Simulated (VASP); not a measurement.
# Sr3Mg (Pm-3m) in VASP: single point with r2SCAN

Aim: the single point of Sr3Mg with r2SCAN.

Program: VASP 6.6.1. These are calculated values, not measurements. Logs are shortened: lines on timing, memory, paths and dates and some standing lists are left out, and cuts for length are marked.

## 1. The cell of the first run

It takes space group Pm-3m (No. 221, cubic). Conventional cell: a = 5.673 Å, b = 5.673 Å, c = 5.673 Å, α = 90.00°, β = 90.00°, γ = 90.00°. Mg (site symmetry m-3m) has 12 Sr at 4.01 Å within 5.3 Å. Sr (site symmetry 4/mmm) has 4 Mg at 4.01 Å and 8 Sr at 4.01 Å within 5.3 Å.

## 2. Single point, r2SCAN

The input, POSCAR:

```
Sr3Mg
1.0
    5.6725653474      0.0000000000      0.0000000000
    0.0000000000      5.6725653474      0.0000000000
    0.0000000000      0.0000000000      5.6725653474
Mg Sr
1 3
Direct
    0.0000000000      0.0000000000      0.0000000000
    0.0000000000      0.5000000000      0.5000000000
    0.5000000000      0.0000000000      0.5000000000
    0.5000000000      0.5000000000      0.0000000000
```

The input, INCAR.step1:

```
PREC = Accurate
ENCUT = 660
ISMEAR = -1
SIGMA = 0.05
LREAL = F
LASPH = T
NELM = 120
NBANDS = 24
GGA = PE
ALGO = Normal
EDIFF = 1E-5
LWAVE = T
LCHARG = F
GGA_COMPAT = F
```

The input, INCAR.step2:

```
PREC = Accurate
ENCUT = 660
EDIFF = 1E-6
ISMEAR = -1
SIGMA = 0.05
LREAL = F
LASPH = T
NELM = 120
ALGO = Normal
ISIF = 2
LWAVE = F
LCHARG = F
METAGGA = R2SCAN
LMIXTAU = T
NBANDS = 24
ISTART = 1
GGA_COMPAT = F
```

The input, KPOINTS:

```
Automatic mesh
0
Gamma
  5 5 5
```

Potentials or basis: VASP PAW PBE potentials, release 64 (Mg, Sr_sv).

Run with:

```
> cat potpaw_PBE.64/Mg/POTCAR potpaw_PBE.64/Sr_sv/POTCAR > POTCAR
> cp INCAR.step1 INCAR
> mpirun -np 1 vasp_std > vasp.out
> cp INCAR.step2 INCAR
> mpirun -np 1 vasp_std > vasp.out
```

OUTCAR:

```text
PREC = Accurate
   ENCUT = 660
   EDIFF = 1E-6
   ISMEAR = -1
   LREAL = F
   LASPH = T
   NELM = 120
   ISIF = 2
   METAGGA = R2SCAN
   ISTART = 1

 ion  position               nearest neighbor table
   1  0.000  0.000  0.000-   2 4.01   3 4.01   4 4.01   2 4.01   3 4.01   2 4.01   4 4.01   2 4.01
                             3 4.01   4 4.01   3 4.01   4 4.01
   2  0.000  0.500  0.500-   1 4.01   3 4.01   4 4.01   1 4.01   4 4.01   1 4.01   3 4.01   1 4.01
                             3 4.01   4 4.01   4 4.01   3 4.01
   3  0.500  0.000  0.500-   1 4.01   2 4.01   4 4.01   1 4.01   4 4.01   2 4.01   4 4.01   4 4.01
                             1 4.01   2 4.01   1 4.01   2 4.01
   4  0.500  0.500  0.000-   1 4.01   2 4.01   3 4.01   2 4.01   3 4.01   1 4.01   3 4.01   3 4.01
                             1 4.01   2 4.01   2 4.01   1 4.01

  LATTYP: Found a simple cubic cell.
 ALAT       =     5.6725653474

  Lattice vectors:

 A1 = (   5.6725653474,   0.0000000000,   0.0000000000)
 A2 = (   0.0000000000,   5.6725653474,   0.0000000000)
 A3 = (   0.0000000000,   0.0000000000,   5.6725653474)

Analysis of symmetry for initial positions (statically):
=====================================================================
 Subroutine PRICEL returns:
 Original cell was already a primitive cell.

 Routine SETGRP: Setting up the symmetry group for a
 simple cubic supercell.

 Subroutine GETGRP returns: Found 48 space group operations
 (whereof 48 operations were pure point group operations)
 out of a pool of 48 trial point group operations.

The static configuration has the point symmetry O_h .

Analysis of symmetry for dynamics (positions and initial velocities):
=====================================================================
 Subroutine PRICEL returns:
 Original cell was already a primitive cell.

 Routine SETGRP: Setting up the symmetry group for a
 simple cubic supercell.

 Subroutine GETGRP returns: Found 48 space group operations
 (whereof 48 operations were pure point group operations)
 out of a pool of 48 trial point group operations.

The dynamic configuration has the point symmetry O_h .

 Subroutine INISYM returns: Found 48 space group operations
 (whereof 48 operations are pure point group operations),
 and found     1 'primitive' translations

----------------------------------------------------------------------------------------

                                     Primitive cell

  volume of cell :     182.5318

  direct lattice vectors                    reciprocal lattice vectors
     5.672565347  0.000000000  0.000000000     0.176287083  0.000000000  0.000000000
     0.000000000  5.672565347  0.000000000     0.000000000  0.176287083  0.000000000
     0.000000000  0.000000000  5.672565347     0.000000000  0.000000000  0.176287083

  length of vectors
     5.672565347  5.672565347  5.672565347     0.176287083  0.176287083  0.176287083

  position of ions in fractional coordinates (direct lattice)
     0.000000000  0.000000000  0.000000000
     0.000000000  0.500000000  0.500000000
     0.500000000  0.000000000  0.500000000
     0.500000000  0.500000000  0.000000000

  ion indices of the primitive-cell ions
   primitive index   ion index
                 1           1
                 2           2
                 3           3
                 4           4

----------------------------------------------------------------------------------------

 KPOINTS: Automatic mesh

Automatic generation of k-mesh.
 Grid dimensions read from file:
 generate k-points for:    5    5    5

 Generating k-lattice:

  Cartesian coordinates                     Fractional coordinates (reciprocal lattice)
     0.035257417  0.000000000  0.000000000     0.200000000  0.000000000  0.000000000
     0.000000000  0.035257417  0.000000000     0.000000000  0.200000000  0.000000000
     0.000000000  0.000000000  0.035257417     0.000000000  0.000000000  0.200000000

  Length of vectors
     0.035257417  0.035257417  0.035257417

  Shift w.r.t. Gamma in fractional coordinates (k-lattice)
     0.000000000  0.000000000  0.000000000

 Subroutine IBZKPT returns following result:
 ===========================================

 Found     10 irreducible k-points:

 Following reciprocal coordinates:
            Coordinates               Weight
  0.000000  0.000000  0.000000      1.000000
  0.200000  0.000000  0.000000      6.000000
  0.400000  0.000000  0.000000      6.000000
  0.200000  0.200000  0.000000     12.000000
  0.400000  0.200000  0.000000     24.000000
  0.400000  0.400000  0.000000     12.000000
  0.200000  0.200000  0.200000      8.000000
  0.400000  0.200000  0.200000     24.000000
  0.400000  0.400000  0.200000     24.000000
  0.400000  0.400000  0.400000      8.000000
   k-points           NKPTS =     10   k-points in BZ     NKDIM =     10   number of bands    NBANDS=     24
   number of dos      NEDOS =    301   number of ions     NIONS =      4
   total plane-waves  NPLWV = 110592
   dimension x,y,z NGX =    48 NGY =   48 NGZ =   48
   dimension x,y,z NGXF=    96 NGYF=   96 NGZF=   96
   ions per type =               1   3
   NGX,Y,Z   is equivalent  to a cutoff of  14.07, 14.07, 14.07 a.u.
   NGXF,Y,Z  is equivalent  to a cutoff of  28.13, 28.13, 28.13 a.u.
 SYSTEM =  unknown system
   PREC   = accura    normal or accurate (medium, high low for compatibility)
   ISTART =      1    job   : 0-new  1-cont  2-samecut
   ICHARG =      0    charge: 1-file 2-atom 10-const
   ISPIN  =      1    spin polarized calculation?
   LNONCOLLINEAR =      F non collinear calculations
   LSORBIT =      F    spin-orbit coupling
   LASPH  =      T    aspherical Exc in radial PAW
   ENCUT  =  660.0 eV  48.51 Ry    6.96 a.u.  11.88 11.88 11.88*2*pi/ulx,y,z
   NELM   =    120;   NELMIN=  2; NELMDL=  0     # of ELM steps
   EDIFF  = 0.1E-05   stopping-criterion for ELM
   LREAL  =      F    real-space projection
[... 7 lines left out ...]
   TEBEG  =    0.0;   TEEND  =   0.0 temperature during run
   PSTRESS=    0.0 pullay stress
   NELECT =      32.0000    total number of electrons
   NUPDOWN=      -1.0000    fix difference up-down
   EMIN   =  10.00;   EMAX   =-10.00  energy-range for DOS
   EFERMI =   0.00;   METHOD = LEGACY
   ISMEAR =    -1;   SIGMA  =   0.05  broadening in eV -4-tet -1-fermi 0-gaus
   EFERMI_NEDOS =   21; number of points for ismear=-14 and -15
   IALGO  =     38    algorithm
   IMIX   =      4    mixing-type and parameters
     AMIX     =   0.40;   BMIX     =  1.00
     AMIX_MAG =   1.60;   BMIX_MAG =  1.00
  volume/ion in A,a.u.               =      45.63       307.95
  Fermi-wavevector in a.u.,A,eV,Ry     =   0.916246  1.731453 11.422177  0.839506
  Thomas-Fermi vector in A             =   2.041079
   LORBIT       =      0    0 simple, 1 ext, 2 COOP (PROOUT), +10 PAW based schemes
   METAGGA = R2SCAN    functional components
   LHFCALC =     F    Hartree Fock is set to
   AEXX    =    0.0000 exact exchange contribution
   IVDW    =     0    specifies the selected vdW correction
   LEPSILON=     F    determine dielectric tensor
   LRPA    =     F    only Hartree local field effects (RPA)
 non-spin polarized calculation
  energy-cutoff  :      660.00
  volume of cell :      182.53
 maximum number of plane-waves:      7075
 NGX is ok and might be reduce to    48
   NGX = 23   NGY = 23   NGZ = 23

 number of electron      32.0000001 magnetization

 Free energy of the ion-electron system (eV)
  ---------------------------------------------------
  ext. energy  EPLUGINS =         0.00000000
  ---------------------------------------------------
  free energy    TOTEN  =       -49.30327150 eV

  energy without entropy =      -49.24736632  energy(sigma->0) =      -49.27531891

 E-fermi :   1.6756     XC(G=0):  -8.0463

 val. band max:        1.6616005782   @ k =   0.4000   0.2000   0.2000
 cond. band min:       1.6995622679   @ k =   0.4000   0.4000   0.2000
 fundamental gap:      0.0379616897
 Fermi energy:         1.6755647206

 k-point     1 :       0.0000    0.0000    0.0000
  band No.  band energies     occupation
      1     -36.1350      2.00000
      2     -36.1013      2.00000
      3     -36.1013      2.00000
      4     -17.6216      2.00000
      5     -17.6216      2.00000
      6     -17.6216      2.00000
[... 16 lines left out ...]
     23       5.4673      0.00000
     24       5.4673      0.00000

 k-point     2 :       0.2000    0.0000    0.0000
  band No.  band energies     occupation
      1     -36.1322      2.00000
      2     -36.1041      2.00000
      3     -36.1013      2.00000
      4     -17.6086      2.00000
      5     -17.6086      2.00000
      6     -17.6010      2.00000
[... 16 lines left out ...]
     23       5.1122      0.00000
     24       5.3371      0.00000

 k-point     3 :       0.4000    0.0000    0.0000
  band No.  band energies     occupation
      1     -36.1256      2.00000
      2     -36.1107      2.00000
      3     -36.1013      2.00000
      4     -17.5818      2.00000
      5     -17.5818      2.00000
      6     -17.5450      2.00000
[... 16 lines left out ...]
     23       4.1881      0.00000
     24       4.5192      0.00000
[... 136 lines left out ...]
 k-point     9 :       0.4000    0.4000    0.2000
  band No.  band energies     occupation
      1     -36.1170      2.00000
      2     -36.1114      2.00000
      3     -36.1090      2.00000
      4     -17.6537      2.00000
      5     -17.5843      2.00000
      6     -17.5478      2.00000
[... 16 lines left out ...]
     23       4.5260      0.00000
     24       5.0550      0.00000

 k-point    10 :       0.4000    0.4000    0.4000
  band No.  band energies     occupation
      1     -36.1145      2.00000
      2     -36.1113      2.00000
      3     -36.1113      2.00000
      4     -17.6965      2.00000
      5     -17.5853      2.00000
      6     -17.5833      2.00000
[... 16 lines left out ...]
     23       4.6870      0.00000
     24       4.8578      0.00000

------------------------ aborting loop because EDIFF is reached ----------------------------------------

  FORCE on cell =-STRESS in cart. coord.  units (eV):
  Direction    XX          YY          ZZ          XY          YZ          ZX
  --------------------------------------------------------------------------------------
  -------------------------------------------------------------------------------------
  Total        0.0129031      0.0129031      0.0129031      0.0000000     -0.0000000      0.0000000
  in kB        0.1132571      0.1132571      0.1132571      0.0000000     -0.0000000      0.0000000
  external PRESSURE =       0.1132571 kB  Pullay stress =       0.0000000 kB

 VOLUME and BASIS-vectors are now :
 -----------------------------------------------------------------------------
  energy-cutoff  :      660.00
  volume of cell :      182.53
      direct lattice vectors                 reciprocal lattice vectors
     5.672565347  0.000000000  0.000000000     0.176287083  0.000000000  0.000000000
     0.000000000  5.672565347  0.000000000     0.000000000  0.176287083  0.000000000
     0.000000000  0.000000000  5.672565347     0.000000000  0.000000000  0.176287083

 POSITION                                       TOTAL-FORCE (eV/Angst)
 -----------------------------------------------------------------------------------
      0.00000      0.00000      0.00000         0.000000      0.000000      0.000000
      0.00000      2.83628      2.83628         0.000000      0.000000      0.000000
      2.83628      0.00000      2.83628         0.000000      0.000000      0.000000
      2.83628      2.83628      0.00000         0.000000      0.000000      0.000000
 -----------------------------------------------------------------------------------
    total drift:                                0.000000     -0.000000     -0.000000

  FREE ENERGIE OF THE ION-ELECTRON SYSTEM (eV)
  ---------------------------------------------------
  free  energy   TOTEN  =       -49.3032715013 eV

  energy  without entropy=      -49.2473663197  energy(sigma->0) =      -49.27531891
```

It took 3.4 min on 1 thread of Intel Xeon 8481C, shared host; peak memory 0.39 GiB.

Results:

- Free energy: -49.3033 eV
- Pressure: 0.0 GPa
- Band gap on the k mesh: zero (bands 16 and 17 overlap by 0.41 eV)

Levels at points of the mesh, in eV from the Fermi level:
```csv
k point,band 14,band 15,band 16,band 17,band 18,band 19
"(0.00, 0.00, 0.00)",-1.26,0.10,0.10,0.97,0.97,0.97
```

Caveat: the PAW data sets were made with another functional, which shifts forces and pressure a little.

The gap in the log of VASP goes by the Fermi energy; the results here count the filled bands.